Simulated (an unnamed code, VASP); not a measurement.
# Cu (Cu(110)-(1x2) missing row) in two plane-wave programs, part 2 of 2

One calculation is typed for both programs; each brings its own data sets. How far apart do they land? Of the first pair: The structure shown is the start of the unnamed-code relaxation below; VASP solves that cell, so the two are compared at the walk's first step.

VASP 6.6.1 and the unnamed code.

So far: The starting structure; the unnamed code: relaxation, PBE with D3(BJ).

### Step 3. VASP: single point, PBE with D3(BJ), start cell, pair 1

Level of this step: PBE with D3(BJ); plane waves and PAW (Cu) (VASP).

The same cell, functional, mesh and smearing now go to VASP, with its own data sets.

Lines of VASP's logs that name or quote its potential files are left out.

INCAR

```
SYSTEM = Cu
PREC = Accurate
ENCUT = 520
EDIFF = 1E-06
NELM = 120
ISMEAR = -1
SIGMA = 0.1
LREAL = .FALSE.
ALGO = Normal
GGA = PE
IVDW = 12
NBANDS = 61
LASPH = .TRUE.
LORBIT = 11
LWAVE = .FALSE.
LCHARG = .FALSE.
ISIF = 2
LDIPOL = .TRUE.
IDIPOL = 3
DIPOL = 0.5 0.5 0.487
LVHAR = .TRUE.
GGA_COMPAT = .FALSE.
NELMDL = -8
KPAR = 2
```

POSCAR

```
Cu
1.0
    7.2200000000      0.0000000000      0.0000000000
    0.0000000000      2.5526554801      0.0000000000
    0.0000000000      0.0000000000     22.1053109602
Cu
9
Direct
    0.0000000000      0.0000000000      0.3845229780
    0.5000000000      0.0000000000      0.3845229780
    0.2500000000      0.5000000000      0.4422615008
    0.7500000000      0.5000000000      0.4422615008
    0.0000000000      0.0000000000      0.4999999783
    0.5000000000      0.0000000000      0.4999999783
    0.2500000000      0.5000000000      0.5577385010
    0.7500000000      0.5000000000      0.5577385010
    0.0000000000      0.0000000000      0.6154770238
```

KPOINTS

```
Automatic mesh
0
Gamma
4 11 1
0 0 0
```

The projector-augmented-wave data sets are Cu (PBE family, release 64).

The run is started by

```console
$ mpirun -np 2 vasp_std
```

Numbers of over 12 decimals in the logs are rounded to 6 here.

What it wrote:

```text
[banner, memory and clock lines left out]
running    2 mpi-ranks, on    1 nodes
 distrk:  each k-point on    1 cores,    2 groups
 distr:  one band on    1 cores,    1 groups

 POSCAR found type information on POSCAR Cu
 POSCAR found :  1 types and       9 ions
 LDA part: xc-table for (Slater+PW92), standard interpolation
 POSCAR, INCAR and KPOINTS ok, starting setup
 FFT: planning ... GRIDC
 FFT: planning ... GRID_SOFT
 FFT: planning ... GRID
 WAVECAR not read
 entering main loop
       N       E                     dE             d eps       ncg     rms          rms(c)
DAV:   1     0.848893277199E+03    0.84889E+03   -0.40441E+04  2196   0.177E+03
DAV:   2     0.430897146450E+02   -0.80580E+03   -0.77979E+03  2196   0.391E+02
DAV:   3    -0.331681485599E+02   -0.76258E+02   -0.71517E+02  2381   0.177E+02
DAV:   4    -0.365799224690E+02   -0.34118E+01   -0.33595E+01  2453   0.475E+01
DAV:   5    -0.366736260910E+02   -0.93704E-01   -0.93581E-01  2699   0.612E+00
DAV:   6    -0.366781350269E+02   -0.45089E-02   -0.45083E-02  3017   0.107E+00
DAV:   7    -0.366782899174E+02   -0.15489E-03   -0.15488E-03  2907   0.177E-01
DAV:   8    -0.366782969112E+02   -0.69938E-05   -0.69936E-05  2705   0.298E-02    0.210E+01
DAV:   9    -0.334543500368E+02    0.32239E+01   -0.82324E+01  2456   0.123E+02    0.120E+01
DAV:  10    -0.300220755781E+02    0.34323E+01   -0.16301E+01  2617   0.711E+01    0.292E+00
DAV:  11    -0.300619954064E+02   -0.39920E-01   -0.28106E+00  2586   0.388E+01    0.139E+00
DAV:  12    -0.300874481970E+02   -0.25453E-01   -0.92350E-01  2772   0.177E+01    0.198E+00
DAV:  13    -0.300621790913E+02    0.25269E-01   -0.18621E-01  2592   0.106E+01    0.164E+00
DAV:  14    -0.300228754696E+02    0.39304E-01   -0.28553E-01  2524   0.714E+00    0.459E-01
[...]
DAV:  23    -0.300167201096E+02   -0.20092E-03   -0.20942E-04  2425   0.212E-01    0.271E-02
DAV:  24    -0.300167948677E+02   -0.74758E-04   -0.30713E-05  2387   0.117E-01    0.187E-02
DAV:  25    -0.300168507405E+02   -0.55873E-04   -0.18538E-05  2425   0.753E-02    0.658E-03
DAV:  26    -0.300168981246E+02   -0.47384E-04   -0.16501E-05  2352   0.513E-02    0.554E-03
DAV:  27    -0.300169250147E+02   -0.26890E-04   -0.45856E-06  2072   0.315E-02    0.145E-03
DAV:  28    -0.300169312316E+02   -0.62169E-05   -0.39775E-07  1497   0.890E-03    0.680E-04
DAV:  29    -0.300169343001E+02   -0.30685E-05   -0.25012E-07  1399   0.579E-03    0.845E-04
DAV:  30    -0.300169352429E+02   -0.94281E-06   -0.15087E-07  1447   0.580E-03
   1 F= -.33211395E+02 E0= -.33168989E+02  d E =-.848129E-01
```

From OUTCAR (step 3):

```text
ion  position               nearest neighbor table
   1  0.000  0.000  0.385-   5 2.55   4 2.55   3 2.55   3 2.55   4 2.55
   2  0.500  0.000  0.385-   6 2.55   4 2.55   3 2.55   3 2.55   4 2.55
   3  0.250  0.500  0.442-   7 2.55   6 2.55   5 2.55   5 2.55   6 2.55   1 2.55   2 2.55   2 2.55
                             1 2.55
   4  0.750  0.500  0.442-   8 2.55   6 2.55   5 2.55   5 2.55   6 2.55   1 2.55   2 2.55   2 2.55
                             1 2.55
   5  0.000  0.000  0.500-   1 2.55   3 2.55   4 2.55   3 2.55   4 2.55   7 2.55   8 2.55   7 2.55
                             8 2.55   9 2.55
   6  0.500  0.000  0.500-   2 2.55   3 2.55   4 2.55   3 2.55   4 2.55   7 2.55   8 2.55   7 2.55
                             8 2.55
   7  0.250  0.500  0.558-   3 2.55   5 2.55   6 2.55   5 2.55   6 2.55   9 2.55   9 2.55
   8  0.750  0.500  0.558-   4 2.55   5 2.55   6 2.55   5 2.55   6 2.55   9 2.55   9 2.55
   9  0.000  0.000  0.615-   7 2.55   8 2.55   7 2.55   8 2.55   5 2.55

  LATTYP: Found a simple orthorhombic cell.
 ALAT       =     2.5526554801
 B/A-ratio  =     2.8284271247
 C/A-ratio  =     8.6597314571

 Subroutine GETGRP returns: Found  4 space group operations
 (whereof  4 operations were pure point group operations)

The static configuration has the point symmetry C_2v.

 Found     18 irreducible k-points:

   k-points           NKPTS =     18   k-points in BZ     NKDIM =     18   number of bands    NBANDS=     61

   dimension x,y,z NGX =    54 NGY =   20 NGZ =  168
   dimension x,y,z NGXF=   108 NGYF=   40 NGZF=  336

   ENCUT  =  520.0 eV  38.22 Ry    6.18 a.u.  13.42  4.75 41.10*2*pi/ulx,y,z

   NELECT =      99.0000    total number of electrons

 k-points in reciprocal lattice and weights: Automatic mesh
   0.00000000  0.00000000  0.00000000       0.023
   0.25000000  0.00000000  0.00000000       0.045
   0.50000000  0.00000000  0.00000000       0.023
   0.00000000  0.09090909  0.00000000       0.045
   0.25000000  0.09090909  0.00000000       0.091
   0.50000000  0.09090909  0.00000000       0.045
   0.00000000  0.18181818  0.00000000       0.045
   0.25000000  0.18181818  0.00000000       0.091
   0.50000000  0.18181818  0.00000000       0.045
[...]
0.25000000  0.45454545  0.00000000       0.091
   0.50000000  0.45454545  0.00000000       0.045

 dipolmoment           0.000000      0.000000      0.011950 electrons x Angstroem

 average (electrostatic) potential at core
       1 -72.0463       2 -72.0209       3 -72.4785       4 -72.4785       5 -72.4916
       6 -72.4524       7 -72.2704       8 -72.2704       9 -72.0797

 E-fermi :  -1.2532

 k-point     1 :       0.0000    0.0000    0.0000
  band No.  band energies     occupation
    ...
     48      -2.7025      2.00000
     49      -2.6356      2.00000
     50      -2.6230      2.00000
     51      -2.1471      1.99974
     52      -1.9488      1.99810
     53      -0.8537      0.03615
     54      -0.5365      0.00154
     55       0.2419      0.00000
     56       1.7656      0.00000
     57       1.8238      0.00000
    ...

 k-point     2 :       0.2500    0.0000    0.0000
  band No.  band energies     occupation
    ...
     48      -2.6878      2.00000
     49      -2.6485      2.00000
     50      -2.5415      1.99999
     51      -2.1527      1.99975
     52      -1.4331      1.71601
     53      -0.7945      0.02016
     54      -0.3215      0.00018
     55       0.5096      0.00000
     56       0.7792      0.00000
     57       1.9007      0.00000
    ...

 k-point     3 :       0.5000    0.0000    0.0000
  band No.  band energies     occupation
    ...
     47      -2.7272      2.00000
     48      -2.6954      2.00000
     49      -2.6600      2.00000
     50      -2.3305      1.99996
     51      -1.7826      1.99001
     52      -1.1148      0.40065
     53      -1.0772      0.29348
     54      -0.2188      0.00006
     55       0.3474      0.00000
     56       1.2218      0.00000
    ...

 Edisp (eV)   -3.19446

  Total      -6.95640    -5.90501    -2.89872     0.00000     0.00000     0.00000
  in kB     -27.35705   -23.22229   -11.39962     0.00000     0.00000     0.00000
  external pressure =      -20.66 kB  Pullay stress =        0.00 kB

  energy-cutoff  :      520.00
  volume of cell :      407.40
      direct lattice vectors                 reciprocal lattice vectors
     7.220000000  0.000000000  0.000000000     0.138504155  0.000000000  0.000000000
     0.000000000  2.552655480  0.000000000     0.000000000  0.391748909  0.000000000
     0.000000000  0.000000000 22.105310960     0.000000000  0.000000000  0.045237997

 POSITION                                       TOTAL-FORCE (eV/Angst)
 -----------------------------------------------------------------------------------
      0.00000      0.00000      8.50000         0.000000      0.000000      0.451257
      3.61000      0.00000      8.50000         0.000000      0.000000      0.415953
      1.80500      1.27633      9.77633         0.017092      0.000000     -0.305989
      5.41500      1.27633      9.77633        -0.017092      0.000000     -0.305989
      0.00000      0.00000     11.05266         0.000000      0.000000      0.046874
      3.61000      0.00000     11.05266         0.000000      0.000000      0.265911
      1.80500      1.27633     12.32898         0.051278      0.000000     -0.022601
      5.41500      1.27633     12.32898        -0.051278     -0.000000     -0.022601
      0.00000      0.00000     13.60531         0.000000      0.000000     -0.522815
 -----------------------------------------------------------------------------------
    total drift:                                0.000000      0.000000     -0.001563

  FREE ENERGIE OF THE ION-ELECTRON SYSTEM (eV)
  ---------------------------------------------------
  free  energy   TOTEN  =       -33.2113950598 eV

  energy  without entropy=      -33.1265821843  energy(sigma->0) =      -33.16898862

 vacuum level on the upper side and lower side of the slab         3.224         3.106

 total charge
# of ion       s       p       d       tot
------------------------------------------
    1        0.437   0.223   9.223   9.883
    2        0.437   0.224   9.223   9.884
    3        0.443   0.356   9.174   9.973
    4        0.443   0.356   9.174   9.973
    5        0.442   0.366   9.192   9.999
    6        0.452   0.356   9.172   9.980
    7        0.440   0.292   9.194   9.925
    8        0.440   0.292   9.194   9.925
    9        0.453   0.223   9.215   9.890
--------------------------------------------------
tot          3.986   2.687  82.759  89.431

[... 3 further parts left out ...]
```

Dispersion corrections of this kind ignore metallic screening and tend to overbind metals.

### Step 4. Comparison

Known differences besides the potentials themselves: the data sets hold 171 valence electrons in the unnamed code (on its default PAW (the set named soft_2) files) and 99 in VASP; the cutoff is 420 eV in the unnamed code and 520 eV in VASP. Total energies have different zeros and are not compared.

Forces (eV/Å; atoms numbered as in POSCAR):

| atom | unnamed code x, y, z | VASP x, y, z |
| --- | --- | --- |
| Cu1 | 0.000, 0.000, 0.483 | 0.000, 0.000, 0.451 |
| Cu2 | 0.000, 0.000, 0.447 | 0.000, 0.000, 0.416 |
| Cu3 | 0.018, 0.000, -0.307 | 0.017, 0.000, -0.306 |
| Cu4 | -0.018, 0.000, -0.307 | -0.017, 0.000, -0.306 |
| Cu5 | 0.000, 0.000, 0.046 | 0.000, 0.000, 0.047 |
| Cu6 | 0.000, 0.000, 0.269 | 0.000, 0.000, 0.266 |
| Cu7 | 0.039, 0.000, -0.037 | 0.051, 0.000, -0.023 |
| Cu8 | -0.039, 0.000, -0.037 | -0.051, 0.000, -0.023 |
| Cu9 | 0.000, 0.000, -0.557 | 0.000, 0.000, -0.523 |

The forces differ by 12 meV/Å r.m.s., which is 6.4 % of the r.m.s. force of 0.184 eV/Å (both taken over all components). Where the cell holds vacuum, a pressure given here is an average over it and none of the material.

### Step 5. The unnamed code: relaxation, PBE with D3(BJ)

This run makes the geometry at which the two programs are then compared.

The structure compared here is the end of the unnamed-code relaxation.

This is the run of step 2 again, met here at its other cell.

### Step 6. VASP: single point, PBE with D3(BJ), relaxed atoms in a fixed cell, pair 2

The same cell, functional, mesh and smearing now go to VASP, with its own data sets.

INCAR, as its differences from that of step 3:

```diff
@@ -19,3 +19,3 @@
 IDIPOL = 3
-DIPOL = 0.5 0.5 0.487
+DIPOL = 0.5 0.5 0.486
 LVHAR = .TRUE.
```

POSCAR

```
Cu
1.0
    7.2200000000      0.0000000000      0.0000000000
    0.0000000000      2.5526554801      0.0000000000
    0.0000000000      0.0000000000     22.1053109602
Cu
9
Direct
    0.0000000000      0.0000000000      0.3845229780
    0.5000000000      0.0000000000      0.3845229780
    0.2500000000      0.5000000000      0.4422614890
    0.7500000000      0.5000000000      0.4422614890
    0.0000000000      0.0000000000      0.4977827025
    0.5000000000      0.0000000000      0.5009492334
    0.2544770604      0.5000000000      0.5562402429
    0.7455229396      0.5000000000      0.5562402429
    0.0000000000      0.0000000000      0.6072900801
```

KPOINTS is that of step 3.

The run is started by

```console
$ mpirun -np 2 vasp_std
```

What it wrote:

```text
[... set-up lines as in an earlier step ...]
 entering main loop
       N       E                     dE             d eps       ncg     rms          rms(c)
DAV:   1     0.850739523780E+03    0.85074E+03   -0.40491E+04  2196   0.177E+03
DAV:   2     0.433750802423E+02   -0.80736E+03   -0.78171E+03  2196   0.391E+02
DAV:   3    -0.332610832716E+02   -0.76636E+02   -0.72011E+02  2391   0.177E+02
DAV:   4    -0.366681051606E+02   -0.34070E+01   -0.33543E+01  2443   0.476E+01
[...]
DAV:  28    -0.300323050581E+02   -0.46542E-05   -0.42058E-07  1565   0.896E-03    0.698E-04
DAV:  29    -0.300323075125E+02   -0.24544E-05   -0.32568E-07  1382   0.520E-03    0.490E-04
DAV:  30    -0.300323081222E+02   -0.60968E-06   -0.10022E-07  1475   0.317E-03
   1 F= -.33262395E+02 E0= -.33219567E+02  d E =-.856564E-01
```

Parts of OUTCAR (step 6):

```text
 Edisp (eV)   -3.23009

  Total      -5.79187    -5.33525    -0.86869     0.00000     0.00000     0.00000
  in kB     -22.77737   -20.98162    -3.41626     0.00000     0.00000     0.00000
  external pressure =      -15.73 kB  Pullay stress =        0.00 kB

 POSITION                                       TOTAL-FORCE (eV/Angst)
 -----------------------------------------------------------------------------------
      0.00000      0.00000      8.50000         0.000000     -0.000000      0.348111
      3.61000      0.00000      8.50000         0.000000     -0.000000      0.436405
      1.80500      1.27633      9.77633         0.125820     -0.000000     -0.427173
      5.41500      1.27633      9.77633        -0.125820     -0.000000     -0.427173
      0.00000      0.00000     11.00364         0.000000     -0.000000      0.009285
      3.61000      0.00000     11.07364         0.000000     -0.000000     -0.000855
      1.83732      1.27633     12.29586         0.013801     -0.000000      0.014356
      5.38268      1.27633     12.29586        -0.013801      0.000000      0.014356
      0.00000      0.00000     13.42434         0.000000     -0.000000      0.032687
 -----------------------------------------------------------------------------------
    total drift:                                0.000000     -0.000000     -0.002548

  FREE ENERGIE OF THE ION-ELECTRON SYSTEM (eV)
  ---------------------------------------------------
  free  energy   TOTEN  =       -33.2623948258 eV

  energy  without entropy=      -33.1767384680  energy(sigma->0) =      -33.21956665

[... 2 parts as in an earlier step ...]

[... 1 further part left out ...]
[key lines of the parts left out:]
E-fermi :  -1.2769
```

### Step 7. Differences

What differs besides the data sets and the points named for the pairs above, as far as they apply: the data sets hold 171 valence electrons in the unnamed code (on its default PAW (the set named soft_2) files) and 99 in VASP. Total energies have different zeros and are not compared.

Both answers:

| quantity | unnamed code | VASP | difference |
| --- | --- | --- | --- |
| work function, lower of the two faces (eV) | 4.39 | 4.37 | +0.02 |
| work function, higher of the two faces (eV) | 4.55 | 4.53 | +0.02 |

Forces (eV/Å; atoms numbered as in POSCAR):

| atom | unnamed code x, y, z | VASP x, y, z |
| --- | --- | --- |
| Cu1 | 0.000, 0.000, 0.380 | 0.000, 0.000, 0.348 |
| Cu2 | 0.000, 0.000, 0.468 | 0.000, 0.000, 0.436 |
| Cu3 | 0.126, 0.000, -0.428 | 0.126, 0.000, -0.427 |
| Cu4 | -0.126, 0.000, -0.428 | -0.126, 0.000, -0.427 |
| Cu5 | 0.000, 0.000, 0.011 | 0.000, 0.000, 0.009 |
| Cu6 | 0.000, 0.000, 0.004 | 0.000, 0.000, -0.001 |
| Cu7 | 0.002, 0.000, -0.002 | 0.014, 0.000, 0.014 |
| Cu8 | -0.002, 0.000, -0.002 | -0.014, 0.000, 0.014 |
| Cu9 | 0.000, 0.000, -0.002 | 0.000, 0.000, 0.033 |

The forces differ by 12 meV/Å r.m.s., which is 7.6 % of the r.m.s. force of 0.162 eV/Å (both taken over all components). Where the cell holds vacuum, a pressure given here is an average over it and none of the material.

### Step 8. What the set-up changes

Further runs change the set-up of one program: the unnamed code's method, potentials or start, or VASP's data sets, cutoff or form of LDA. The table gives the unnamed code less VASP for each quantity, since a change that brings one quantity closer may part another.

| run | r.m.s. force difference (meV/Å) | work function, lower of the two faces (eV) | work function, higher of the two faces (eV) |
| --- | --- | --- | --- |
| as above | 12 | 0.019 | 0.022 |
| VASP with the data sets Cu_sv_GW and a cutoff of 610 eV | 1.5 | -0.0035 | -0.0036 |

### Step 9. Results

```
r.m.s. force difference (single point, PBE with D3(BJ), start cell, pair 1)                    : 12 meV/Å
r.m.s. force difference (single point, PBE with D3(BJ), relaxed atoms in a fixed cell, pair 2) : 12 meV/Å
```

The r.m.s. force difference is 12 meV/Å (single point, PBE with D3(BJ), relaxed atoms in a fixed cell, pair 2), at about the 12 meV/Å picked in this series as the mark of a large difference. The data sets hold unlike numbers of valence electrons (171 in the unnamed code and 99 in VASP), so part of the differences may come from the potentials. Single point, PBE with D3(BJ), relaxed atoms in a fixed cell, pair 2, VASP with the data sets Cu_sv_GW and a cutoff of 610 eV: r.m.s. force difference goes from 12 to 1.5 meV/Å; the difference in work function, lower of the two faces goes from 0.019 to -0.0035 eV; the difference in work function, higher of the two faces goes from 0.022 to -0.0036 eV. Such differences can come from data sets, numerical settings and the points named under the comparisons, not from the functional's error against experiment.

[Lines on the potential files, build, host, timing and source positions are cut from VASP's logs without a mark.]

[Logs are printed without paths, hosts, clocks, repeated set-up lines and the standing remarks that a program may print on its own settings, such as how far it seeks lower states.]

[Hosts, paths, dates, database ids (printed as entryN), source tags and the programs' standing remarks are cut or masked in the printed files.]

[VASP runs that did not converge can be left out without a line of their own.]
